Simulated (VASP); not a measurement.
Calculation: PBEsol GGA, VASP's PBE PAW potentials (set 64) (plane waves; VASP).

A VASP calculation is set up with these files.

### INCAR
```
! general
SYSTEM  = Te2Pd
PREC    = Accurate
ENCUT   = 400   ! plane-wave cut-off (eV)
LREAL   = .FALSE.
LASPH   = .TRUE.   ! aspherical one-centre terms

! electronic loop
EDIFF   = 1E-6
NELM    = 100   ! most electronic steps
ALGO    = Normal   ! blocked Davidson
LMAXMIX = 4

! smearing
ISMEAR  = 1
SIGMA   = 0.1   ! width (eV)

! functional
GGA     = PS

! ions
IBRION  = 2
NSW     = 60
ISIF    = 3   ! ions, shape and volume
EDIFFG  = -0.02

! output
LWAVE   = .FALSE.
LCHARG  = .FALSE.
```

File KPOINTS:
```
Automatic mesh
0
Gamma
8 8 6
0 0 0
```

POSCAR:
```
Te2Pd
1
    4.0572469767    -0.0000000000     0.0000000000
   -2.0286234884     3.5136794157     0.0000000000
   -0.0000000000     0.0000000000     5.0672517863
Pd Te
1 2
Direct
  0.0000000000   0.0000000000   0.0000000000
  0.3333330000   0.6666670000   0.2604826452
  0.6666670000   0.3333330000   0.7395173548
```

POTCAR, in this order: Pd Te (PBE.64 set). Program: vasp_std.

Unless said otherwise, spin-orbit coupling is left out, though it shifts the bands of the heavy elements here.

### Question
Estimate the energy per atom (σ→0), volume per atom, band gap (on the k-mesh).

### Answer

The energy per atom (σ→0) is -4.710 eV/atom, the band gap (on the k-mesh) is none (metal, semimetal or under 0.01 eV) and the volume per atom is 23.80 Å³/atom.

File OSZICAR:
```
...
       N       E                     dE             d eps       ncg     rms          rms(c)
DAV:   1    -0.141292090452E+02   -0.30832E-03   -0.72856E-03  1542   0.707E-01    0.114E-01
DAV:   2    -0.141290878916E+02    0.12115E-03   -0.23905E-03  1598   0.561E-01    0.866E-02
DAV:   3    -0.141289745563E+02    0.11334E-03   -0.42645E-04  1570   0.255E-01    0.317E-02
DAV:   4    -0.141289692676E+02    0.52888E-05   -0.37331E-05  1675   0.387E-02    0.150E-02
DAV:   5    -0.141289672634E+02    0.20042E-05   -0.93197E-06  1675   0.264E-02    0.141E-02
DAV:   6    -0.141289675391E+02   -0.27570E-06   -0.70539E-07   764   0.970E-03
   8 F= -.14128968E+02 E0= -.14128711E+02  d E =-.249189E-03
```

The structure comes from a measured Te2Pd entry (P-3m1) of the Crystallography Open Database, whose conditions weren't checked. This run relaxes it. Symmetry was kept, so distortions that lower it aren't found. The start is the result of an earlier pass.
